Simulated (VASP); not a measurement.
```
CELL_PARAMETERS angstrom
      3.45911     0.00000     0.00000
      0.00000     3.45911     0.00000
      0.00000     0.00000     3.45911
ATOMIC_POSITIONS crystal
  Si 0.00000 0.00000 0.00000
  Ni 0.00000 0.50000 0.50000
  Ni 0.50000 0.00000 0.50000
  Ni 0.50000 0.50000 0.00000
```

All values below come from PBEsol GGA, VASP's PBE PAW potentials (set 64) (plane waves; VASP). Numerical set-up: 480 eV cut-off, 12×12×12 Γ-centred mesh, first-order Methfessel-Paxton smearing of 0.10 eV, potentials Si Ni.

Stress in GPa, positive for a compressed cell; the cube axes lie along x, y and z, and the ions stay on their sites.

```json
[
 {"strain": "none", "σxx": "0.49", "σyy": "0.49", "σzz": "0.49"},
 {"strain": "εzz = +0.5 %", "σxx": "-0.43", "σyy": "-0.43", "σzz": "-1.24"},
 {"strain": "εzz = -0.5 %", "σxx": "1.43", "σyy": "1.43", "σzz": "2.25"},
 {"strain": "εzz = +1.0 %", "σxx": "-1.31", "σyy": "-1.31", "σzz": "-2.92"},
 {"strain": "εzz = -1.0 %", "σxx": "2.43", "σyy": "2.43", "σzz": "4.09"},
 {"strain": "εzz = +1.5 %", "σxx": "-2.15", "σyy": "-2.15", "σzz": "-4.55"},
 {"strain": "εzz = -1.5 %", "σxx": "3.45", "σyy": "3.45", "σzz": "5.95"},
 {"strain": "εzz = +2.0 %", "σxx": "-2.96", "σyy": "-2.96", "σzz": "-6.15"},
 {"strain": "εzz = -2.0 %", "σxx": "4.51", "σyy": "4.51", "σzz": "7.86"}
]
```

Question: Fit C11 and C12 to these rows, and predict the stress for εzz = -3.0 %.

Answer: Least squares on Δσ_i = −C11 ε_i − C12 (ε_j + ε_k) over all components shown gives C11 = 350 GPa and C12 = 187 GPa, and so σxx, σyy, σzz = 6.09, 6.09, 10.99 GPa. The run gave 6.74, 6.74, 11.86 GPa; the difference holds the non-linear terms and numerical noise.

Left out are shears, moved atoms, failed runs and, from the fit, strains over 2.5 %.

The compound is Ni3Si in the L1_2 structure. The run is not spin-polarised, so no magnetic state was tried.
